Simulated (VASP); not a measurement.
# Os in VASP: a series of runs

Runs on Os. Level: PBE. Tasks: single point.

All numbers are computed with VASP 6.6.1; they aren't measurements. Logs are shortened: lines on timing, memory, paths and dates and some standing lists are left out, and cuts for length are marked.

**1. The cell of the first run**

The cell holds a slab with vacuum, 1 atom: a = 2.603 Å, b = 2.603 Å, c = 14.000 Å, α = 90.00°, β = 90.00°, γ = 90.00°.

**2. Single point, PBE, collinear spin**

Input file INCAR:

```
SYSTEM = Os
PREC = Accurate
ENCUT = 520
EDIFF = 1E-7
ISMEAR = -1
SIGMA = 0.1
LREAL = .FALSE.
LASPH = .TRUE.
NELM = 150
ALGO = Normal
ISIF = 2
LWAVE = .FALSE.
LCHARG = .TRUE.
ISPIN = 2
MAGMOM = 1.364
LORBIT = 11
NUPDOWN = 1.364
LMAXMIX = 4
GGA = PE
LELF = .TRUE.
LVHAR = .TRUE.
NBANDS = 14
```

Input file KPOINTS:

```
regular mesh
0
G
  21 21 1
  0 0 0
```

Input file POSCAR:

```
Os
1.0
    2.6030000000      0.0000000000      0.0000000000
    0.0000000000      2.6030000000      0.0000000000
    0.0000000000      0.0000000000     14.0000000000
Os
1
Direct
    0.0000000000      0.0000000000      0.5000000000
```

Potentials or basis: VASP PAW PBE potentials, release 64 (Os).

Command:

```sh
cat potpaw_PBE.64/Os/POTCAR > POTCAR
mpirun -np 1 vasp_std > vasp.out
```

OUTCAR:

```text
SYSTEM = Os
   PREC = Accurate
   ENCUT = 520
   EDIFF = 1E-7
   ISMEAR = -1
   LREAL = .FALSE.
   LASPH = .TRUE.
   NELM = 150
   ISIF = 2
   ISPIN = 2
   LORBIT = 11
   NUPDOWN = 1.364
   GGA = PE

 ion  position               nearest neighbor table
   1  0.000  0.000  0.500-

  LATTYP: Found a simple tetragonal cell.
 ALAT       =     2.6030000000
 C/A-ratio  =     5.3784095275

  Lattice vectors:

 A1 = (   2.6030000000,   0.0000000000,   0.0000000000)
 A2 = (   0.0000000000,   2.6030000000,   0.0000000000)
 A3 = (   0.0000000000,   0.0000000000,  14.0000000000)

Analysis of symmetry for initial positions (statically):
=====================================================================
 Subroutine PRICEL returns:
 Original cell was already a primitive cell.

 Routine SETGRP: Setting up the symmetry group for a
 simple tetragonal supercell.

 Subroutine GETGRP returns: Found 16 space group operations
 (whereof 16 operations were pure point group operations)
 out of a pool of 16 trial point group operations.

The static configuration has the point symmetry D_4h.

Analysis of symmetry for dynamics (positions and initial velocities):
=====================================================================
 Subroutine PRICEL returns:
 Original cell was already a primitive cell.

 Routine SETGRP: Setting up the symmetry group for a
 simple tetragonal supercell.

 Subroutine GETGRP returns: Found 16 space group operations
 (whereof 16 operations were pure point group operations)
 out of a pool of 16 trial point group operations.

The dynamic configuration has the point symmetry D_4h.

Analysis of structural, dynamic, and magnetic symmetry:
=====================================================================
 Subroutine PRICEL returns:
 Original cell was already a primitive cell.

 Routine SETGRP: Setting up the symmetry group for a
 simple tetragonal supercell.

 Subroutine GETGRP returns: Found 16 space group operations
 (whereof 16 operations were pure point group operations)
 out of a pool of 16 trial point group operations.

The overall configuration has the point symmetry D_4h.

 Subroutine INISYM returns: Found 16 space group operations
 (whereof 16 operations are pure point group operations),
 and found     1 'primitive' translations

----------------------------------------------------------------------------------------

                                     Primitive cell

  volume of cell :      94.8585

  direct lattice vectors                    reciprocal lattice vectors
     2.603000000  0.000000000  0.000000000     0.384172109  0.000000000  0.000000000
     0.000000000  2.603000000  0.000000000     0.000000000  0.384172109  0.000000000
     0.000000000  0.000000000 14.000000000     0.000000000  0.000000000  0.071428571

  length of vectors
     2.603000000  2.603000000 14.000000000     0.384172109  0.384172109  0.071428571

  position of ions in fractional coordinates (direct lattice)
     0.000000000  0.000000000  0.500000000

  ion indices of the primitive-cell ions
   primitive index   ion index
                 1           1

----------------------------------------------------------------------------------------

 KPOINTS: regular mesh

Automatic generation of k-mesh.
 Grid dimensions read from file:
 generate k-points for:   21   21    1

 Generating k-lattice:

  Cartesian coordinates                     Fractional coordinates (reciprocal lattice)
     0.018293910  0.000000000  0.000000000     0.047619048  0.000000000  0.000000000
     0.000000000  0.018293910  0.000000000     0.000000000  0.047619048  0.000000000
     0.000000000  0.000000000  0.071428571     0.000000000  0.000000000  1.000000000

  Length of vectors
     0.018293910  0.018293910  0.071428571

  Shift w.r.t. Gamma in fractional coordinates (k-lattice)
     0.000000000  0.000000000  0.000000000

 Subroutine IBZKPT returns following result:
 ===========================================

 Found     66 irreducible k-points:

 Following reciprocal coordinates:
            Coordinates               Weight
  0.000000  0.000000  0.000000      1.000000
  0.047619  0.000000  0.000000      4.000000
  0.095238  0.000000  0.000000      4.000000
  0.142857  0.000000  0.000000      4.000000
  0.190476  0.000000  0.000000      4.000000
  0.238095  0.000000  0.000000      4.000000
[... 16 lines left out ...]
  0.142857  0.095238  0.000000      8.000000
  0.190476  0.095238  0.000000      8.000000
 [... further k-points ...]
   k-points           NKPTS =     66   k-points in BZ     NKDIM =     66   number of bands    NBANDS=     14
   number of dos      NEDOS =    301   number of ions     NIONS =      1
   total plane-waves  NPLWV =  43200
   dimension x,y,z NGX =    20 NGY =   20 NGZ =  108
   dimension x,y,z NGXF=    40 NGYF=   40 NGZF=  216
   ions per type =               1
   NGX,Y,Z   is equivalent  to a cutoff of  12.77, 12.77, 12.82 a.u.
   NGXF,Y,Z  is equivalent  to a cutoff of  25.55, 25.55, 25.65 a.u.
 SYSTEM =  Os
   PREC   = accura    normal or accurate (medium, high low for compatibility)
   ISTART =      0    job   : 0-new  1-cont  2-samecut
   ICHARG =      2    charge: 1-file 2-atom 10-const
   ISPIN  =      2    spin polarized calculation?
   LNONCOLLINEAR =      F non collinear calculations
   LSORBIT =      F    spin-orbit coupling
   LASPH  =      T    aspherical Exc in radial PAW
   ENCUT  =  520.0 eV  38.22 Ry    6.18 a.u.   4.84  4.84 26.03*2*pi/ulx,y,z
   NELM   =    150;   NELMIN=  2; NELMDL= -5     # of ELM steps
   EDIFF  = 0.1E-06   stopping-criterion for ELM
   LREAL  =      F    real-space projection
   EDIFFG = 0.1E-05   stopping-criterion for IOM
   NSW    =      0    number of steps for IOM
   IBRION =     -1    ionic relax: 0-MD 1-quasi-New 2-CG
   NFREE  =      0    steps in history (QN), initial steepest desc. (CG)
   ISIF   =      2    stress and relaxation
   ISYM   =      2    0-nonsym 1-usesym 2-fastsym
   POTIM  = 0.5000    time-step for ionic-motion
   TEBEG  =    0.0;   TEEND  =   0.0 temperature during run
   PSTRESS=    0.0 pullay stress
   NELECT =       8.0000    total number of electrons
   NUPDOWN=       1.3640    fix difference up-down
   EMIN   =  10.00;   EMAX   =-10.00  energy-range for DOS
   EFERMI =   0.00;   METHOD = LEGACY
   ISMEAR =    -1;   SIGMA  =   0.10  broadening in eV -4-tet -1-fermi 0-gaus
   EFERMI_NEDOS =   21; number of points for ismear=-14 and -15
   IALGO  =     38    algorithm
   IMIX   =      4    mixing-type and parameters
     AMIX     =   0.40;   BMIX     =  1.00
     AMIX_MAG =   1.60;   BMIX_MAG =  1.00
  volume/ion in A,a.u.               =      94.86       640.14
  Fermi-wavevector in a.u.,A,eV,Ry     =   0.717925  1.356682  7.012674  0.515417
  Thomas-Fermi vector in A             =   1.806731
   LORBIT       =     11    0 simple, 1 ext, 2 COOP (PROOUT), +10 PAW based schemes
   GGA     = PE    functional components
   LHFCALC =     F    Hartree Fock is set to
   AEXX    =    0.0000 exact exchange contribution
   IVDW    =     0    specifies the selected vdW correction
   LEPSILON=     F    determine dielectric tensor
   LRPA    =     F    only Hartree local field effects (RPA)
 spin polarized calculation
  energy-cutoff  :      520.00
  volume of cell :       94.86
 maximum number of plane-waves:      2580
 NGX is ok and might be reduce to    20
   NGX =  9   NGY =  9   NGZ = 53

 number of electron       8.0000001 magnetization       1.3640000

 Free energy of the ion-electron system (eV)
  ---------------------------------------------------
  ext. energy  EPLUGINS =         0.00000000
  ---------------------------------------------------
  free energy    TOTEN  =        -8.04887614 eV

  energy without entropy =       -7.99296578  energy(sigma->0) =       -8.02092096

 E-fermi :  -3.4898     XC(G=0):  -3.5392

 val. band max:       -3.0498624857   @ k =   0.1429   0.0952   0.0000
 cond. band min:      -3.4840474879   @ k =   0.2857   0.1429   0.0000
 fundamental gap:     -0.4341850022
 Fermi energy:        -3.0372188798

 spin component 1

 k-point     1 :       0.0000    0.0000    0.0000
  band No.  band energies     occupation
      1     -10.2008      1.00000
      2      -8.3056      1.00000
      3      -5.9000      1.00000
      4      -2.6141      0.01433
      5      -2.6141      0.01433
      6      -2.4269      0.00223
      7      -1.2024      0.00000
      8       1.7735      0.00000
      9       2.7185      0.00000
     10       3.4394      0.00000
     11       6.1556      0.00000
     12       7.2871      0.00000
     13      11.1695      0.00000
     14      12.7858      0.00000
[... 375 lines left out ...]
 k-point    24 :       0.1905    0.0952    0.0000
  band No.  band energies     occupation
      1      -8.7995      1.00000
      2      -7.0439      1.00000
      3      -5.4148      1.00000
      4      -4.8080      1.00000
      5      -3.0358      0.49647
      6      -2.5536      0.00787
      7       0.0075      0.00000
      8       2.7311      0.00000
      9       3.9048      0.00000
     10       4.3713      0.00000
     11       7.3719      0.00000
     12       8.1162      0.00000
     13      10.3614      0.00000
     14      12.4167      0.00000

 [... further k-points ...]

 spin component 2

 k-point     1 :       0.0000    0.0000    0.0000
  band No.  band energies     occupation
      1      -9.8389      1.00000
      2      -7.8551      1.00000
      3      -4.6036      0.99999
      4      -1.9574      0.00000
      5      -1.7761      0.00000
      6      -1.7761      0.00000
      7      -0.3691      0.00000
      8       1.8649      0.00000
      9       2.7873      0.00000
     10       3.5687      0.00000
     11       6.2428      0.00000
     12       7.4671      0.00000
     13      11.2878      0.00000
     14      12.9713      0.00000
[... 375 lines left out ...]
 k-point    24 :       0.1905    0.0952    0.0000
  band No.  band energies     occupation
      1      -8.4252      1.00000
      2      -6.6049      1.00000
      3      -4.1264      0.99828
      4      -4.0660      0.99687
      5      -2.2246      0.00000
      6      -1.7701      0.00000
      7       0.5989      0.00000
      8       2.8278      0.00000
      9       4.0098      0.00000
     10       4.4917      0.00000
     11       7.4867      0.00000
     12       8.2863      0.00000
     13      10.7972      0.00000
     14      12.5336      0.00000

 [... further k-points ...]

------------------------ aborting loop because EDIFF is reached ----------------------------------------

  FORCE on cell =-STRESS in cart. coord.  units (eV):
  Direction    XX          YY          ZZ          XY          YZ          ZX
  --------------------------------------------------------------------------------------
  -------------------------------------------------------------------------------------
  Total       -4.2836047     -4.2836047     -0.0125206      0.0000000      0.0000000     -0.0000000
  in kB      -72.3508428    -72.3508428     -0.2114749      0.0000000      0.0000000     -0.0000000
  external PRESSURE =     -48.3043868 kB  Pullay stress =       0.0000000 kB

 VOLUME and BASIS-vectors are now :
 -----------------------------------------------------------------------------
  energy-cutoff  :      520.00
  volume of cell :       94.86
      direct lattice vectors                 reciprocal lattice vectors
     2.603000000  0.000000000  0.000000000     0.384172109  0.000000000  0.000000000
     0.000000000  2.603000000  0.000000000     0.000000000  0.384172109  0.000000000
     0.000000000  0.000000000 14.000000000     0.000000000  0.000000000  0.071428571

 POSITION                                       TOTAL-FORCE (eV/Angst)
 -----------------------------------------------------------------------------------
      0.00000      0.00000      7.00000         0.000000      0.000000      0.000000
 -----------------------------------------------------------------------------------
    total drift:                               -0.000000      0.000000      0.000000

  FREE ENERGIE OF THE ION-ELECTRON SYSTEM (eV)
  ---------------------------------------------------
  free  energy   TOTEN  =        -8.0488761427 eV

  energy  without entropy=       -7.9929657760  energy(sigma->0) =       -8.02092096

 total charge

# of ion       s       p       d       tot
------------------------------------------
    1        0.656   0.341   5.833   6.830

 magnetization (x)

# of ion       s       p       d       tot
------------------------------------------
    1        0.089   0.022   1.120   1.230
```

Wall time 2.1 min (1 thread of AMD EPYC 9R45 (Zen 5), shared host); peak memory 0.28 GiB.

Results:

| Quantity | Value |
| --- | --- |
| Free energy | -8.0489 eV |
| Net moment | 1.36 μB per cell |
| Site moments | Os +1.23 μB |
| Valence electrons inside the program's atomic spheres | Os 6.83 |

Caveat: there is no dipole correction, which matters where the two faces differ; spin-orbit coupling is left out, which moves the levels of the heavy elements; the total moment is fixed, so each spin has its own Fermi level and the state may be an excited one.

**3. Single point, PBE, collinear spin**

Input file INCAR:

```
  PREC = Accurate
  ENCUT = 520
  EDIFF = 1E-6
  ISMEAR = -1
  SIGMA = 0.1
  LREAL = False
  LASPH = True
  NELM = 150
  ALGO = Normal
  ISIF = 2
  LWAVE = False
  LCHARG = False
  ISPIN = 2
  MAGMOM = 0.3
  LORBIT = 11
  LMAXMIX = 4
  GGA = PE
  NBANDS = 14
```

Input file KPOINTS:

```
Automatic mesh
0
Gamma
  21 21 1
```

POSCAR is that of step 2.

Potentials or basis: VASP PAW PBE potentials, release 64 (Os).

Command:

```sh
cat potpaw_PBE.64/Os/POTCAR > POTCAR
mpirun -np 1 vasp_std > vasp.out
```

OUTCAR:

```text
PREC = Accurate
   ENCUT = 520
   EDIFF = 1E-6
   ISMEAR = -1
   LREAL = False
   LASPH = True
   NELM = 150
   ISIF = 2
   ISPIN = 2
   LORBIT = 11
   GGA = PE

 ion  position               nearest neighbor table
   1  0.000  0.000  0.500-

  LATTYP: Found a simple tetragonal cell.
 ALAT       =     2.6030000000
 C/A-ratio  =     5.3784095275

  Lattice vectors:

 A1 = (   2.6030000000,   0.0000000000,   0.0000000000)
 A2 = (   0.0000000000,   2.6030000000,   0.0000000000)
 A3 = (   0.0000000000,   0.0000000000,  14.0000000000)

Analysis of symmetry for initial positions (statically):
=====================================================================
 Subroutine PRICEL returns:
 Original cell was already a primitive cell.

 Routine SETGRP: Setting up the symmetry group for a
 simple tetragonal supercell.

 Subroutine GETGRP returns: Found 16 space group operations
 (whereof 16 operations were pure point group operations)
 out of a pool of 16 trial point group operations.

The static configuration has the point symmetry D_4h.

Analysis of symmetry for dynamics (positions and initial velocities):
[... 606 lines left out ...]
     11       6.2617      0.00000
     12       7.4207      0.00000
     13      11.2615      0.00000
     14      12.9176      0.00000
[... 379 lines left out ...]
      3      -4.9040      1.00000
      4      -4.6787      0.99998
      5      -2.8703      0.00071
      6      -2.5443      0.00003
      7       0.2001      0.00000
      8       2.8543      0.00000
      9       3.9995      0.00000
     10       4.5349      0.00000
     11       7.4883      0.00000
     12       8.2431      0.00000
     13      10.3609      0.00000
     14      12.5071      0.00000

 [... further k-points ...]

------------------------ aborting loop because EDIFF is reached ----------------------------------------

  FORCE on cell =-STRESS in cart. coord.  units (eV):
  Direction    XX          YY          ZZ          XY          YZ          ZX
  --------------------------------------------------------------------------------------
  -------------------------------------------------------------------------------------
  Total       -5.4063396     -5.4063396     -0.0149198      0.0000000     -0.0000000      0.0000000
  in kB      -91.3140341    -91.3140341     -0.2519982      0.0000000     -0.0000000      0.0000000
  external PRESSURE =     -60.9600221 kB  Pullay stress =       0.0000000 kB

 VOLUME and BASIS-vectors are now :
 -----------------------------------------------------------------------------
  energy-cutoff  :      520.00
  volume of cell :       94.86
      direct lattice vectors                 reciprocal lattice vectors
     2.603000000  0.000000000  0.000000000     0.384172109  0.000000000  0.000000000
     0.000000000  2.603000000  0.000000000     0.000000000  0.384172109  0.000000000
     0.000000000  0.000000000 14.000000000     0.000000000  0.000000000  0.071428571

 POSITION                                       TOTAL-FORCE (eV/Angst)
 -----------------------------------------------------------------------------------
      0.00000      0.00000      7.00000         0.000000      0.000000      0.000000
 -----------------------------------------------------------------------------------
    total drift:                               -0.000000      0.000000      0.000000

  FREE ENERGIE OF THE ION-ELECTRON SYSTEM (eV)
  ---------------------------------------------------
  free  energy   TOTEN  =        -8.1406901400 eV

  energy  without entropy=       -8.0696849115  energy(sigma->0) =       -8.10518753

 total charge

# of ion       s       p       d       tot
------------------------------------------
    1        0.653   0.332   5.836   6.820

 magnetization (x)

# of ion       s       p       d       tot
------------------------------------------
    1       -0.000   0.000  -0.000  -0.000
```

OSZICAR:

```text
N       E                     dE             d eps       ncg     rms          rms(c)
DAV:   1     0.381449979124E+02    0.38145E+02   -0.25142E+03  3696   0.385E+02
DAV:   2    -0.567642933175E+01   -0.43821E+02   -0.37914E+02  4386   0.118E+02
DAV:   3    -0.862228676600E+01   -0.29459E+01   -0.29008E+01  4734   0.271E+01
[... 15 lines left out ...]
DAV:  19    -0.814063893942E+01   -0.10815E-04   -0.40152E-06  3732   0.802E-03    0.191E-03
DAV:  20    -0.814066782781E+01   -0.28888E-04   -0.18235E-06  3924   0.469E-03    0.119E-03
DAV:  21    -0.814068813862E+01   -0.20311E-04   -0.15346E-06  4038   0.410E-03    0.103E-03
DAV:  22    -0.814068952148E+01   -0.13829E-05   -0.79007E-07  4202   0.324E-03    0.549E-04
DAV:  23    -0.814069014003E+01   -0.61855E-06   -0.17293E-07  3990   0.154E-03
   1 F= -.81406901E+01 E0= -.81051875E+01  d E =-.710052E-01  mag=     0.0000
```

stdout:

```text
POSCAR found type information on POSCAR Os
 POSCAR found :  1 types and       1 ions
 scaLAPACK will be used
 LDA part: xc-table for (Slater+PW92), standard interpolation
 POSCAR, INCAR and KPOINTS ok, starting setup
 FFT: planning ... GRIDC
 FFT: planning ... GRID_SOFT
 FFT: planning ... GRID
 WAVECAR not read
 entering main loop
```

Wall time 1.9 min (1 thread of AMD EPYC 9R45 (Zen 5), shared host); peak memory 0.28 GiB.

Results:

- Free energy: -8.1407 eV
- Band gap on the k mesh: zero (filled and empty bands overlap)
- Net moment: 0.00 μB per cell
- Valence electrons inside the program's atomic spheres: Os 6.82

Caveat: there is no dipole correction, which matters where the two faces differ; spin-orbit coupling is left out, which moves the levels of the heavy elements.
